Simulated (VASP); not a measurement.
# Settings for Se: relaxation of the cell

Se, P3_121 (no. 152), 3 atoms in the cell. LAK; PAW potentials Se (PBE set). VASP 6.6.1.

Wanted: cell volume within 0.2 %; lattice lengths within 0.1 %; shortest distances from each atom, periodic images included within 0.005 Å.

What the run is for: cell; Accuracy asked: standard.

The series start from Plane-wave cutoff (eV): 320; k-point mesh: 5 × 5 × 4; Relaxation passes: 2; Ionic threshold (EDIFFG): -0.005; Electronic threshold (eV): 1e-6; Precision mode (PREC): Accurate; Relaxation algorithm: IBRION=2 POTIM=0.5. Each series keeps the choices made before it, and each single choice may use up half of a tolerance. Times cover all steps of a run.

## Plane-wave cutoff (eV)

| Plane-wave cutoff (eV) | Cell volume (Å³) | Lattice lengths, largest deviation against the largest value | Shortest distances from each atom, periodic images included, largest deviation (Å) | Time (s) |
|---|---|---|---|---|
| 210 | 89.07 | 2.8 % | 0.1162 | 329 |
| 240 | 91.97 | 1.3 % | 0.0518 | 293 |
| 270 | 93.45 | 0.44 % | 0.0185 | 365 |
| 320 | 93.99 | 0.15 % | 0.0064 | 315 |
| 370 | 94.17 | 0.046 % | 0.0021 | 310 |
| 440 | 94.13 | 0.065 % | 0.0030 | 373 |
| 550 | 94.25 | 0.0034 % | 0.0003 | 560 |
| 650 (reference) | 94.25 | 0 % | 0.0000 | 664 |

Chosen: 550, the loosest value from which every tighter one stays within half of the tolerance.

## k-point mesh

| k-point mesh | Cell volume (Å³) | Lattice lengths, largest deviation against the largest value | Shortest distances from each atom, periodic images included, largest deviation (Å) | Time (s) |
|---|---|---|---|---|
| 3 × 3 × 2 | 92.62 | 0.9 % | 0.0486 | 256 |
| 3 × 3 × 3 | 95.09 | 0.38 % | 0.0188 | 414 |
| 4 × 4 × 3 | 94.8 | 0.23 % | 0.0126 | 383 |
| 5 × 5 × 4 | 94.25 | 0.019 % | 0.0014 | 560 |
| 6 × 6 × 5 | 94.33 | 0.015 % | 0.0008 | 516 |
| 7 × 7 × 6 (reference) | 94.3 | 0 % | 0.0000 | 704 |

Chosen: 5 × 5 × 4.

## Relaxation passes

| Relaxation passes | Cell volume (Å³) | Lattice lengths, largest deviation against the largest value | Shortest distances from each atom, periodic images included, largest deviation (Å) | Time (s) |
|---|---|---|---|---|
| 1 | 94.25 | 0 % | 0.0000 | 554 |
| 2 | 94.25 | 0 % | 0.0000 | 560 |
| 3 (reference) | 94.25 | 0 % | 0.0000 | 575 |

Chosen: 1.

## Ionic threshold (EDIFFG)

| Ionic threshold (EDIFFG) | Cell volume (Å³) | Lattice lengths, largest deviation against the largest value | Shortest distances from each atom, periodic images included, largest deviation (Å) | Time (s) |
|---|---|---|---|---|
| -0.05 | 94.44 | 0.13 % | 0.0077 | 370 |
| -0.02 | 94.44 | 0.13 % | 0.0077 | 370 |
| -0.01 | 94.25 | 0.11 % | 0.0040 | 398 |
| -0.005 | 94.25 | 0.11 % | 0.0040 | 554 |
| -0.002 (reference) | 94.09 | 0 % | 0.0000 | 590 |

Chosen: -0.002; the next looser run is off by more than half of the tolerance, so convergence isn't shown beyond this value.

## Electronic threshold (eV)

| Electronic threshold (eV) | Cell volume (Å³) | Lattice lengths, largest deviation against the largest value | Shortest distances from each atom, periodic images included, largest deviation (Å) | Time (s) |
|---|---|---|---|---|
| 0.0001 | 94.08 | 0.0078 % | 0.0004 | 635 |
| 1e-5 | 94.11 | 0.023 % | 0.0012 | 586 |
| 1e-6 | 94.09 | 0.017 % | 0.0005 | 590 |
| 1e-7 (reference) | 94.06 | 0 % | 0.0000 | 713 |

Chosen: 0.0001.

## All choices together

| Input | Cell volume (Å³) | Lattice lengths, largest deviation against the largest value | Shortest distances from each atom, periodic images included, largest deviation (Å) | Time (s) |
|---|---|---|---|---|
| the program's defaults (naive) | 88.8 | 3 % | 0.1242 | 17 |
| chosen settings | 94.08 | 0.014 % | 0.0010 | 635 |
| reference settings throughout | 94.11 | 0 % | 0.0000 | 1364 |

The chosen settings stay within the tolerance of the reference run, but the reference itself isn't shown to be converged in: Ionic threshold (EDIFFG).

Values of the reference run: Lattice lengths: 4.664, 4.664, 4.995 Å.

## The input

INCAR.step1:
```
  METAGGA = LAK
  ISMEAR = 0
  SIGMA = 0.03
  LWAVE = F
  LCHARG = F
  NSW = 80
  PREC = Accurate
  LASPH = T
  LREAL = F
  ALGO = Normal
  EDIFF = 1E-4
  NELM = 120
  GGA_COMPAT = F
  IBRION = 2
  ISIF = 3
  EDIFFG = -0.002
  NELMIN = 4
  ENCUT = 550
  EFERMI = MIDGAP
  LMIXTAU = T
  KPAR = 4
  POTIM = 0.5
```

INCAR.step2, as INCAR.step1 but for:
```
- NSW = 80
- IBRION = 2
- ISIF = 3
- EDIFFG = -0.002
- NELMIN = 4
- POTIM = 0.5
+ ISIF = 2
```

KPOINTS:
```
Automatic mesh
0
Gamma
  5 5 4
  0 0 0
```

POSCAR.step1:
```
Se
1.0
    4.3662000000      0.0000000000      0.0000000000
   -2.1831000000      3.7812401180      0.0000000000
    0.0000000000      0.0000000000      4.9536000000
Se
3
Direct
    0.7746000000      0.7746000000      0.0000000000
    0.0000000000      0.2254000000      0.6666666667
    0.2254000000      0.0000000000      0.3333333333
```

Commands (each step's output is kept before the next begins):
```
cat potpaw_PBE.64/Se/POTCAR > POTCAR
cp INCAR.step1 INCAR
cp POSCAR.step1 POSCAR
mpirun -np 4 vasp_std > vasp.out
cp CONTCAR POSCAR
cp INCAR.step2 INCAR
mpirun -np 4 vasp_std > vasp.out
```

The chosen input took VASP 6.6.1 635 s on 4 cores (Intel Xeon Platinum 8259CL @ 2.50GHz (Skylake/Cascade Lake)), a shared host.
